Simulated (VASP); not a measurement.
These are r2SCAN+rVV10, VASP's PBE PAW potentials (set 64) (plane waves; VASP 6.6.1) values and carry that method's errors.

A VASP calculation is set up with these files.

### INCAR
```
# general
SYSTEM   = CdS
PREC     = Accurate
ENCUT    = 520
LREAL    = .False.
LASPH    = .True.

# electronic loop
EDIFF    = 1E-6   # SCF stop (eV)
NELM     = 100   # most electronic steps
ALGO     = Normal
LMAXMIX  = 4   # l cut-off of mixed one-centre charges
LMIXTAU  = .True.

# smearing
ISMEAR   = 0   # Gaussian
SIGMA    = 0.05

# functional
METAGGA  = R2SCAN
LUSE_VDW = .True.
BPARAM   = 11.95
CPARAM   = 0.0093

# ions
IBRION   = 2   # conjugate gradients
NSW      = 60
ISIF     = 3
EDIFFG   = -0.02   # ionic stop

# output
LWAVE    = .False.
LCHARG   = .False.
```

**KPOINTS**
```
Regular mesh
0
gamma
6 6 3
```

POSCAR:
```
CdS
1
    2.0700000000    -3.5853450000     0.0000000000
    2.0700000000     3.5853450000     0.0000000000
    0.0000000000     0.0000000000     6.7200000000
Cd S
2 2
Direct
  0.6666670000   0.3333330000   0.5000000000
  0.3333330000   0.6666670000   0.0000000000
  0.6666670000   0.3333330000   0.8770000000
  0.3333330000   0.6666670000   0.3770000000
```

POTCAR, in this order: Cd S (PBE.64 set). Program: vasp_std.

Output

### OSZICAR
```
       N       E                     dE             d eps       ncg     rms          rms(c)
DAV:   1     0.205638320842E+03    0.20564E+03   -0.18014E+04   616   0.153E+03
DAV:   2    -0.535138832628E+02   -0.25915E+03   -0.25402E+03   682   0.371E+02
DAV:   3    -0.684242563346E+02   -0.14910E+02   -0.14824E+02   736   0.888E+01
DAV:   4    -0.685972726848E+02   -0.17302E+00   -0.17291E+00   712   0.946E+00
DAV:   5    -0.685999012840E+02   -0.26286E-02   -0.26285E-02   742   0.116E+00    0.114E+01
DAV:   6    -0.615112308191E+02    0.70887E+01   -0.73895E+00   694   0.385E+01    0.123E+01
DAV:   7    -0.591067716275E+02    0.24045E+01   -0.92672E-01   628   0.997E+00    0.882E+00
DAV:   8    -0.603575229604E+02   -0.12508E+01   -0.72509E-01   616   0.901E+00    0.118E+00
DAV:   9    -0.572954265188E+02    0.30621E+01   -0.13667E+00   652   0.855E+00    0.104E+00
DAV:  10    -0.577834322765E+02   -0.48801E+00   -0.17813E-01   634   0.328E+00    0.701E-01
DAV:  11    -0.577839667988E+02   -0.53452E-03   -0.19614E-03   766   0.301E-01    0.660E-01
DAV:  12    -0.578221807449E+02   -0.38214E-01   -0.18980E-03   652   0.340E-01    0.655E-01
DAV:  13    -0.582260856932E+02   -0.40390E+00   -0.38214E-01   646   0.434E+00    0.453E-01
DAV:  14    -0.582320845263E+02   -0.59988E-02   -0.20461E-02   652   0.101E+00    0.190E-01
DAV:  15    -0.582362942611E+02   -0.42097E-02   -0.99380E-04   736   0.226E-01    0.226E-01
DAV:  16    -0.582381547852E+02   -0.18605E-02   -0.10592E-02   628   0.744E-01    0.494E-01
DAV:  17    -0.582417846783E+02   -0.36299E-02   -0.59246E-03   616   0.530E-01    0.453E-01
DAV:  18    -0.582417557478E+02    0.28931E-04   -0.50526E-04   670   0.152E-01    0.400E-01
DAV:  19    -0.582415563020E+02    0.19945E-03   -0.11918E-04   634   0.107E-01    0.400E-01
DAV:  20    -0.582418304328E+02   -0.27413E-03   -0.16397E-04   628   0.115E-01    0.383E-01
DAV:  21    -0.582418202158E+02    0.10217E-04   -0.13913E-05   736   0.367E-02    0.348E-01
DAV:  22    -0.582418237892E+02   -0.35734E-05   -0.26714E-05   634   0.446E-02    0.309E-01
DAV:  23    -0.582417719185E+02    0.51871E-04   -0.79636E-06   688   0.284E-02    0.262E-01
DAV:  24    -0.582417162313E+02    0.55687E-04   -0.26652E-05   634   0.342E-02    0.220E-01
DAV:  25    -0.582416807175E+02    0.35514E-04   -0.49878E-05   712   0.485E-02    0.155E-01
DAV:  26    -0.582416464356E+02    0.34282E-04   -0.38265E-05   712   0.441E-02    0.953E-02
DAV:  27    -0.582416301950E+02    0.16241E-04   -0.64698E-06   628   0.207E-02    0.755E-02
DAV:  28    -0.582416171295E+02    0.13065E-04   -0.57379E-05   688   0.516E-02    0.268E-02
DAV:  29    -0.582416171446E+02   -0.15141E-07   -0.15402E-05   658   0.287E-02    0.675E-03
DAV:  30    -0.582416165819E+02    0.56273E-06   -0.18175E-06   586   0.107E-02
   1 F= -.58241617E+02 E0= -.58241617E+02  d E =-.582416E+02
       N       E                     dE             d eps       ncg     rms          rms(c)
DAV:   1    -0.583184130680E+02   -0.76796E-01   -0.17798E+00   646   0.153E+01    0.225E+00
DAV:   2    -0.582483152174E+02    0.70098E-01   -0.18586E-01   646   0.575E+00    0.799E-01
DAV:   3    -0.582444306448E+02    0.38846E-02   -0.18228E-02   652   0.140E+00    0.714E-01
DAV:   4    -0.582374560660E+02    0.69746E-02   -0.84710E-03   616   0.783E-01    0.177E-01
DAV:   5    -0.582393855843E+02   -0.19295E-02   -0.86475E-03   616   0.893E-01    0.675E-02
DAV:   6    -0.582426246814E+02   -0.32391E-02   -0.41033E-03   616   0.627E-01    0.446E-02
DAV:   7    -0.582433523600E+02   -0.72768E-03   -0.18145E-04   616   0.141E-01    0.208E-02
DAV:   8    -0.582433284773E+02    0.23883E-04   -0.65672E-06   736   0.271E-02    0.139E-02
DAV:   9    -0.582434684598E+02   -0.13998E-03   -0.80418E-05   616   0.928E-02    0.455E-03
DAV:  10    -0.582434710091E+02   -0.25493E-05   -0.30519E-06   600   0.197E-02    0.408E-03
DAV:  11    -0.582434709529E+02    0.56178E-07   -0.67927E-08   344   0.236E-03
   2 F= -.58243471E+02 E0= -.58243471E+02  d E =-.185437E-02
       N       E                     dE             d eps       ncg     rms          rms(c)
DAV:   1    -0.582511587835E+02   -0.76878E-02   -0.16963E-01   652   0.466E+00    0.675E-01
DAV:   2    -0.582442820518E+02    0.68767E-02   -0.18512E-02   652   0.182E+00    0.236E-01
DAV:   3    -0.582439516534E+02    0.33040E-03   -0.18396E-03   640   0.436E-01    0.208E-01
DAV:   4    -0.582433021282E+02    0.64953E-03   -0.79564E-04   616   0.243E-01    0.525E-02
DAV:   5    -0.582435455568E+02   -0.24343E-03   -0.82482E-04   616   0.278E-01    0.219E-02
DAV:   6    -0.582438396997E+02   -0.29414E-03   -0.38176E-04   616   0.192E-01    0.159E-02
DAV:   7    -0.582439129575E+02   -0.73258E-04   -0.18310E-05   628   0.446E-02    0.641E-03
DAV:   8    -0.582439094983E+02    0.34592E-05   -0.54464E-07   446   0.823E-03    0.438E-03
DAV:   9    -0.582439224482E+02   -0.12950E-04   -0.73366E-06   588   0.282E-02    0.126E-03
DAV:  10    -0.582439227389E+02   -0.29073E-06   -0.21776E-07   326   0.539E-03
   3 F= -.58243923E+02 E0= -.58243923E+02  d E =-.230616E-02
```

**OUTCAR**
```
------------------------ aborting loop because EDIFF is reached ----------------------------------------
  FORCE on cell =-STRESS in cart. coord.  units (eV):
  Direction    XX          YY          ZZ          XY          YZ          ZX
  --------------------------------------------------------------------------------------
  Total       -0.0027429     -0.0027429      0.0181788      0.0000000      0.0000000      0.0000000
  in kB       -0.0435873     -0.0435873      0.2888803      0.0000000      0.0000000      0.0000000
  external PRESSURE =       0.0672353 kB  Pullay stress =       0.0000000 kB
  volume of cell :      100.82
      direct lattice vectors                 reciprocal lattice vectors
     2.077046334 -3.597549606  0.000000000     0.240726455 -0.138983490 -0.000000000
     2.077046334  3.597549606  0.000000000     0.240726455  0.138983490 -0.000000000
     0.000000000  0.000000000  6.746450723     0.000000000  0.000000000  0.148226088
  FREE ENERGIE OF THE ION-ELECTRON SYSTEM (eV)
  ---------------------------------------------------
  free  energy   TOTEN  =       -58.2439227389 eV

  energy  without entropy=      -58.2439227389  energy(sigma->0) =      -58.24392274

 reached required accuracy - stopping structural energy minimisation
```
(Selected blocks of OUTCAR.)

File CONTCAR:
```
CdS
   1.00000000000000
     2.0770463336820173   -3.5975496061912549    0.0000000000000000
     2.0770463336820173    3.5975496061912549    0.0000000000000000
     0.0000000000000000    0.0000000000000000    6.7464507228058128
  Cd              S
     2     2
Direct
     0.6666669999999968    0.3333330000000032    0.4999836713074158
     0.3333330000000032    0.6666669999999968    0.9999836713074158
     0.6666669999999968    0.3333330000000032    0.8770163286925866
     0.3333330000000032    0.6666669999999968    0.3770163286925866
```

The compound is CdS in the wurtzite structure. This run relaxes it. Symmetry was kept, so distortions that lower it aren't found.
